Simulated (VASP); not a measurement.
Calculation: r2SCAN meta-GGA, VASP's PBE PAW potentials (set 64) (plane waves; VASP).

VASP ran on this input.

INCAR:
```
# general
SYSTEM   =  CdI2
PREC     =  Accurate
ENCUT    =  400
LREAL    =  F
LASPH    =  T

# electronic loop
EDIFF    =  1E-6
NELM     =  100
ALGO     =  Normal
LMAXMIX  =  4
LMIXTAU  =  T

# smearing
ISMEAR   =  0
SIGMA    =  0.05

# functional
METAGGA  =  R2SCAN

# ions
IBRION   =  2
NSW      =  60
ISIF     =  3
EDIFFG   =  -0.02

# output
LWAVE    =  F
LCHARG   =  F
```

KPOINTS:
```
Automatic mesh
0
Gamma
  6 6 3
```

**POSCAR**
```
CdI2
1
    2.1428263400    -3.7114843900    -0.0000000000
    2.1428263400     3.7114843900     0.0000000000
   -0.0000000000     0.0000000000     7.0640959908
Cd I
1 2
Direct
  0.0000000000   0.0000000000   0.0000000000
  0.3333330000   0.6666670000   0.2429365686
  0.6666670000   0.3333330000   0.7570634314
```

POTCAR, in this order: Cd I (PBE.64 set). Program: vasp_std.

Problem. What does the run give for the energy per atom (σ→0)?

Solution. 
```json
{
 "energy per atom (σ→0)": "-23.788 eV/atom"
}
```

### OSZICAR
```
...
DAV:  16    -0.713637786337E+02   -0.97163E-03   -0.92221E-04   653   0.225E-01    0.703E-02
DAV:  17    -0.713640891473E+02   -0.31051E-03   -0.16993E-04   602   0.104E-01    0.452E-02
DAV:  18    -0.713641929026E+02   -0.10376E-03   -0.20027E-04   619   0.136E-01    0.220E-02
DAV:  19    -0.713642389058E+02   -0.46003E-04   -0.55498E-05   590   0.691E-02    0.350E-02
DAV:  20    -0.713642488282E+02   -0.99224E-05   -0.12078E-05   590   0.309E-02    0.295E-02
DAV:  21    -0.713642588245E+02   -0.99963E-05   -0.63799E-06   665   0.237E-02    0.145E-02
DAV:  22    -0.713642580449E+02    0.77962E-06   -0.33429E-07   303   0.472E-03
   1 F= -.71364258E+02 E0= -.71364258E+02  d E =-.713643E+02
```

The compound is CdI2 in the 1T layered structure. It was relaxed first, which changed the volume by +5 %. The start is the result of an earlier pass.
